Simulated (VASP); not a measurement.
OSZICAR of a VASP run on K$_{2}$S (antifluorite):

### OSZICAR
```
       N       E                     dE             d eps       ncg     rms          rms(c)
DAV:   1     0.165492534271E+03    0.16549E+03   -0.11776E+04   512   0.134E+03
DAV:   2     0.322088263663E+00   -0.16517E+03   -0.16211E+03   584   0.362E+02
DAV:   3    -0.971951663567E+01   -0.10042E+02   -0.10027E+02  1008   0.722E+01
DAV:   4    -0.986745741878E+01   -0.14794E+00   -0.14793E+00   704   0.854E+00
DAV:   5    -0.987279597739E+01   -0.53386E-02   -0.53384E-02   880   0.107E+00    0.106E+01
DAV:   6    -0.849273276106E+01    0.13801E+01   -0.38060E+00   584   0.108E+01    0.926E+00
DAV:   7    -0.840277317595E+01    0.89960E-01   -0.13371E+00   688   0.531E+00    0.603E+00
DAV:   8    -0.842778309050E+01   -0.25010E-01   -0.38218E-01   608   0.393E+00    0.181E+00
DAV:   9    -0.840616957642E+01    0.21614E-01   -0.14422E-01   608   0.202E+00    0.292E-01
DAV:  10    -0.840811761152E+01   -0.19480E-02   -0.75395E-03   672   0.519E-01    0.286E-01
DAV:  11    -0.840824213724E+01   -0.12453E-03   -0.62956E-04   680   0.153E-01    0.936E-02
DAV:  12    -0.840819090607E+01    0.51231E-04   -0.35804E-04   736   0.109E-01    0.275E-02
DAV:  13    -0.840820328477E+01   -0.12379E-04   -0.42143E-05   616   0.398E-02    0.242E-02
DAV:  14    -0.840820236063E+01    0.92414E-06   -0.26355E-06   656   0.145E-02
   1 F= 0.39138425E+01 E0= 0.39138425E+01  d E =0.391384E+01
       N       E                     dE             d eps       ncg     rms          rms(c)
DAV:   1    -0.116736260303E+02   -0.32654E+01   -0.15062E+02   664   0.131E+02    0.259E+01
DAV:   2    -0.711363711864E+01    0.45600E+01   -0.11299E+01   568   0.362E+01    0.655E+00
DAV:   3    -0.597999236245E+01    0.11336E+01   -0.36633E+00   872   0.165E+01    0.449E+00
DAV:   4    -0.599893763045E+01   -0.18945E-01   -0.38035E-01   856   0.338E+00    0.271E+00
DAV:   5    -0.604260856233E+01   -0.43671E-01   -0.10198E-01   808   0.127E+00    0.812E-01
DAV:   6    -0.604879899174E+01   -0.61904E-02   -0.75645E-03   864   0.455E-01    0.481E-01
DAV:   7    -0.604991724042E+01   -0.11182E-02   -0.27112E-03   904   0.284E-01    0.150E-01
DAV:   8    -0.604983111315E+01    0.86127E-04   -0.24157E-04   712   0.175E-01    0.487E-02
DAV:   9    -0.604982635067E+01    0.47625E-05   -0.38843E-05   752   0.332E-02    0.183E-02
DAV:  10    -0.604982583190E+01    0.51877E-06   -0.89604E-06   760   0.188E-02
   2 F= 0.40151694E+01 E0= 0.40151694E+01  d E =0.101327E+00
       N       E                     dE             d eps       ncg     rms          rms(c)
DAV:   1    -0.896646111553E+01   -0.29166E+01   -0.41935E+01   576   0.697E+01    0.117E+01
DAV:   2    -0.795760745081E+01    0.10089E+01   -0.42284E+00   744   0.199E+01    0.548E+00
DAV:   3    -0.756071527679E+01    0.39689E+00   -0.71774E-01   888   0.757E+00    0.516E+00
DAV:   4    -0.753613546392E+01    0.24580E-01   -0.18333E-01   888   0.222E+00    0.227E+00
DAV:   5    -0.754022740764E+01   -0.40919E-02   -0.11818E-01   936   0.202E+00    0.619E-01
DAV:   6    -0.753971159684E+01    0.51581E-03   -0.20803E-03   664   0.314E-01    0.389E-01
DAV:   7    -0.753968976733E+01    0.21830E-04   -0.20270E-04   776   0.121E-01    0.185E-01
DAV:   8    -0.753960794484E+01    0.81822E-04   -0.20997E-04   880   0.867E-02    0.225E-02
DAV:   9    -0.753960864515E+01   -0.70031E-06   -0.98899E-06   632   0.222E-02
   3 F= 0.37244949E+01 E0= 0.37244949E+01  d E =-.189348E+00
       N       E                     dE             d eps       ncg     rms          rms(c)
DAV:   1    -0.751794225147E+01    0.21666E-01   -0.13765E-02   624   0.126E+00    0.168E-01
DAV:   2    -0.751756230316E+01    0.37995E-03   -0.12782E-03   736   0.363E-01    0.816E-02
DAV:   3    -0.751741735398E+01    0.14495E-03   -0.44753E-04   896   0.187E-01    0.721E-02
DAV:   4    -0.751742895812E+01   -0.11604E-04   -0.31284E-05   640   0.451E-02    0.258E-02
DAV:   5    -0.751743168813E+01   -0.27300E-05   -0.32716E-05   976   0.347E-02    0.829E-03
DAV:   6    -0.751743183108E+01   -0.14294E-06   -0.41638E-07   376   0.561E-03
   4 F= 0.37243748E+01 E0= 0.37243748E+01  d E =-.189468E+00
```

Task: Which electronic solver shows in the log?

Result: It is blocked Davidson (ALGO = Normal, or the opening steps of other solvers). The INCAR had ALGO = Normal.

Task: Can the final energy be trusted as converged?

Result: The run converged. It stopped with EDIFF = 1E-6, NELM = 100, NSW = 40 and EDIFFG = -0.02 after 4 ionic steps (PBEsol GGA, plane waves, VASP's PBE PAW potentials (set 64)). Energy and stress use the plane-wave basis of the starting cell.

The compound is K2S in the antifluorite structure. This run relaxes it under an external pressure of 30 GPa. Symmetry was kept, so distortions that lower it aren't found.
